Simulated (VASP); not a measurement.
These are r2SCAN+rVV10, VASP's PBE PAW potentials (set 64) (plane waves; VASP) values and carry that method's errors.

Input for VASP

File POSCAR:
```
Na
3.61870
 -0.5773502095   0.5773502095   0.5773502095
  0.5773502095  -0.5773502095   0.5773502095
  0.5773502095   0.5773502095  -0.5773502095
Na
1
Cartesian
  0.0000000000   0.0000000000   0.0000000000
```

### INCAR
```
SYSTEM = Na
PREC = Accurate
ENCUT = 520
EDIFF = 1E-7
NELM = 100
ALGO = Normal
LREAL = .FALSE.
LASPH = .TRUE.
ISMEAR = 1
SIGMA = 0.1
METAGGA = R2SCAN
LUSE_VDW = .TRUE.
BPARAM = 11.95
CPARAM = 0.0093
LMIXTAU = .TRUE.
LWAVE = .FALSE.
LCHARG = .FALSE.
ISIF = 2
```

File KPOINTS:
```
Automatic mesh
0
Gamma
12 12 12
0 0 0
```

POTCAR, in this order: Na_pv (PBE.64 set). Program: vasp_std.

Output of the run:

### OSZICAR
```
       N       E                     dE             d eps       ncg     rms          rms(c)
DAV:   1     0.185437052618E+02    0.18544E+02   -0.40562E+03  1015   0.873E+02
DAV:   2    -0.329157895008E+01   -0.21835E+02   -0.21832E+02  1043   0.144E+02
DAV:   3    -0.373875863726E+01   -0.44718E+00   -0.44715E+00  1330   0.294E+01
DAV:   4    -0.374198129373E+01   -0.32227E-02   -0.32226E-02  1218   0.214E+00
DAV:   5    -0.374203263930E+01   -0.51346E-04   -0.51346E-04  1379   0.244E-01    0.194E-01
DAV:   6    -0.303124886588E+01    0.71078E+00   -0.15415E-01  1008   0.772E+00    0.331E-01
DAV:   7    -0.326902930516E+01   -0.23778E+00   -0.20899E-01  1022   0.485E+00    0.253E-01
DAV:   8    -0.323173773405E+01    0.37292E-01   -0.17143E-02  1015   0.148E+00    0.352E-01
DAV:   9    -0.329062728317E+01   -0.58890E-01   -0.43226E-02  1022   0.342E+00    0.393E-02
DAV:  10    -0.328403023613E+01    0.65970E-02   -0.35499E-03  1022   0.963E-01    0.593E-02
DAV:  11    -0.329058017060E+01   -0.65499E-02   -0.14261E-03  1008   0.613E-01    0.395E-02
DAV:  12    -0.327714095884E+01    0.13439E-01   -0.37271E-03  1008   0.836E-01    0.150E-02
DAV:  13    -0.327508893356E+01    0.20520E-02   -0.86275E-04  1008   0.208E-01    0.121E-02
DAV:  14    -0.327508760525E+01    0.13283E-05   -0.95174E-06  1337   0.278E-02    0.126E-02
DAV:  15    -0.327528464606E+01   -0.19704E-03   -0.59586E-05  1008   0.659E-02    0.671E-03
DAV:  16    -0.327516224195E+01    0.12240E-03   -0.15794E-05  1015   0.346E-02    0.504E-03
DAV:  17    -0.327503589725E+01    0.12634E-03   -0.26807E-05  1008   0.515E-02    0.358E-03
DAV:  18    -0.327500264447E+01    0.33253E-04   -0.54379E-06  1022   0.221E-02    0.296E-03
DAV:  19    -0.327497956139E+01    0.23083E-04   -0.84214E-07  1036   0.102E-02    0.245E-03
DAV:  20    -0.327497251877E+01    0.70426E-05   -0.15796E-07  1057   0.436E-03    0.228E-03
DAV:  21    -0.327496344259E+01    0.90762E-05   -0.25517E-08   889   0.195E-03    0.204E-03
DAV:  22    -0.327493889237E+01    0.24550E-04   -0.13937E-07  1008   0.330E-03    0.141E-03
DAV:  23    -0.327491667268E+01    0.22220E-04   -0.11058E-07  1022   0.400E-03    0.833E-04
DAV:  24    -0.327488973692E+01    0.26936E-04   -0.13981E-07  1008   0.374E-03    0.159E-04
DAV:  25    -0.327488542025E+01    0.43167E-05   -0.10886E-08   679   0.119E-03    0.398E-05
DAV:  26    -0.327488350649E+01    0.19138E-05   -0.26470E-09   518   0.500E-04    0.143E-05
DAV:  27    -0.327488374363E+01   -0.23714E-06   -0.82462E-10   525   0.266E-04    0.573E-06
DAV:  28    -0.327488373102E+01    0.12604E-07   -0.18543E-10   511   0.169E-04
   1 F= -.32748837E+01 E0= -.32746281E+01  d E =-.766967E-03
```

**OUTCAR**
```
------------------------ aborting loop because EDIFF is reached ----------------------------------------
  FORCE on cell =-STRESS in cart. coord.  units (eV):
  Direction    XX          YY          ZZ          XY          YZ          ZX
  --------------------------------------------------------------------------------------
  Total        0.0594010      0.0594010      0.0594010      0.0000000      0.0000000     -0.0000000
  in kB        2.6089693      2.6089693      2.6089693      0.0000000      0.0000000     -0.0000000
  external PRESSURE =       2.6089693 kB  Pullay stress =       0.0000000 kB
  volume of cell :       36.48
      direct lattice vectors                 reciprocal lattice vectors
    -2.089257203  2.089257203  2.089257203     0.000000000  0.239319505  0.239319505
     2.089257203 -2.089257203  2.089257203     0.239319505  0.000000000  0.239319505
     2.089257203  2.089257203 -2.089257203     0.239319505  0.239319505  0.000000000
 POSITION                                       TOTAL-FORCE (eV/Angst)
 -----------------------------------------------------------------------------------
      0.00000      0.00000      0.00000        -0.000000      0.000000      0.000000
 -----------------------------------------------------------------------------------
    total drift:                                0.000000     -0.000000      0.000000
  FREE ENERGIE OF THE ION-ELECTRON SYSTEM (eV)
  ---------------------------------------------------
  free  energy   TOTEN  =        -3.2748837310 eV

  energy  without entropy=       -3.2741167637  energy(sigma->0) =       -3.27462808
```
(Selected blocks of OUTCAR.)

The compound is Na in the bcc structure. This cell is one point of a volume scan, at 0.97 of the reference volume.
